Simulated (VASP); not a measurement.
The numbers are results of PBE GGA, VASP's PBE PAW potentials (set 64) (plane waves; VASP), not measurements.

Input for VASP

### INCAR
```
SYSTEM=WS2
PREC=Accurate; ENCUT=300; LREAL=F
LASPH=T
EDIFF=1E-6; NELM=100; ALGO=Normal
LMAXMIX=6
ISMEAR=0; SIGMA=0.01
GGA=PE
ISIF=2
LWAVE=F; LCHARG=F
```

File POSCAR:
```
WS2
1
    3.1842200000     0.0000000000     0.0000000000
   -1.5921100000     2.7576150000     0.0000000000
    0.0000000000     0.0000000000    12.9782800000
W S
2 4
Direct
  0.3490800000   0.6790000000   0.2508250000
  0.6520670000   0.3167040000   0.7461640000
  0.3300360000   0.6607440000   0.6334020000
  0.6577500000   0.3461870000   0.3686740000
  0.6708870000   0.3214660000   0.1288670000
  0.3401790000   0.6758980000   0.8720680000
```

### KPOINTS
```
kpoints
0
Gamma
8 8 2
0.5 0.5 0.5
```

POTCAR, in this order: W_sv S (PBE.64 set). Program: vasp_std.

Output of the run:

File OSZICAR:
```
       N       E                     dE             d eps       ncg     rms          rms(c)
DAV:   1     0.403052424364E+03    0.40305E+03   -0.22226E+04 13584   0.112E+03
DAV:   2    -0.256873916712E+02   -0.42874E+03   -0.41927E+03 14571   0.357E+02
DAV:   3    -0.492338685036E+02   -0.23546E+02   -0.23367E+02 14979   0.821E+01
DAV:   4    -0.498092201016E+02   -0.57535E+00   -0.57366E+00 14820   0.134E+01
DAV:   5    -0.498259850509E+02   -0.16765E-01   -0.16757E-01 14932   0.220E+00    0.382E+01
DAV:   6    -0.474097840268E+02    0.24162E+01   -0.14375E+01 13752   0.219E+01    0.170E+01
DAV:   7    -0.471796110056E+02    0.23017E+00   -0.35058E+00 13819   0.895E+00    0.656E+00
DAV:   8    -0.470695581790E+02    0.11005E+00   -0.52527E-01 15358   0.450E+00    0.204E+00
DAV:   9    -0.470723457222E+02   -0.27875E-02   -0.68938E-02 15307   0.130E+00    0.935E-01
DAV:  10    -0.470698049577E+02    0.25408E-02   -0.14309E-02 15718   0.769E-01    0.315E-01
DAV:  11    -0.470701915930E+02   -0.38664E-03   -0.14819E-03 15716   0.222E-01    0.129E-01
DAV:  12    -0.470701313795E+02    0.60214E-04   -0.44597E-04 16208   0.128E-01    0.366E-02
DAV:  13    -0.470701551846E+02   -0.23805E-04   -0.52251E-05 14217   0.402E-02    0.133E-02
DAV:  14    -0.470701651696E+02   -0.99850E-05   -0.13947E-05 12867   0.194E-02    0.733E-03
DAV:  15    -0.470701662461E+02   -0.10765E-05   -0.12597E-06  9873   0.699E-03    0.570E-03
DAV:  16    -0.470701665413E+02   -0.29525E-06   -0.48195E-07  9795   0.402E-03
   1 F= -.47070167E+02 E0= -.47070167E+02  d E =-.546383E-88
```

### OUTCAR
```
------------------------ aborting loop because EDIFF is reached ----------------------------------------
  FORCE on cell =-STRESS in cart. coord.  units (eV):
  Direction    XX          YY          ZZ          XY          YZ          ZX
  --------------------------------------------------------------------------------------
  Total        0.7770616      1.7801096      3.0709224     -0.5212122     -1.6141333      1.3130268
  in kB       10.9247667     25.0266937     43.1743281     -7.3277615    -22.6932215     18.4599427
  external PRESSURE =      26.3752628 kB  Pullay stress =       0.0000000 kB
  volume of cell :      113.96
      direct lattice vectors                 reciprocal lattice vectors
     3.184220000  0.000000000  0.000000000     0.314048652  0.181316101  0.000000000
    -1.592110000  2.757615000  0.000000000     0.000000000  0.362632202  0.000000000
     0.000000000  0.000000000 12.978280000     0.000000000  0.000000000  0.077051813
 POSITION                                       TOTAL-FORCE (eV/Angst)
 -----------------------------------------------------------------------------------
      0.03050      1.87242      3.25528        -0.915571     -0.637376     -0.899366
      1.57210      0.87335      9.68393         0.480843      1.034726      2.766837
     -0.00107      1.82208      8.22047        -0.252802     -0.392361     -1.996872
      1.54325      0.95465      4.78475         0.891524     -0.051395      0.831391
      1.62444      0.88648      1.67247         0.022371      0.686212      0.076957
      0.00710      1.86387     11.31794        -0.226365     -0.639805     -0.778946
 -----------------------------------------------------------------------------------
    total drift:                               -0.000314      0.000015      0.000270
  FREE ENERGIE OF THE ION-ELECTRON SYSTEM (eV)
  ---------------------------------------------------
  free  energy   TOTEN  =       -47.0701665413 eV

  energy  without entropy=      -47.0701665413  energy(sigma->0) =      -47.07016654
```
(Selected blocks of OUTCAR.)

At this cut-off the stress carries a Pulay error, which pulls relaxed volumes low.

The structure comes from a computed database's WS2 entry; how it stands against other phases isn't given here. The cell was not relaxed at this level, atoms are displaced from their ideal sites.
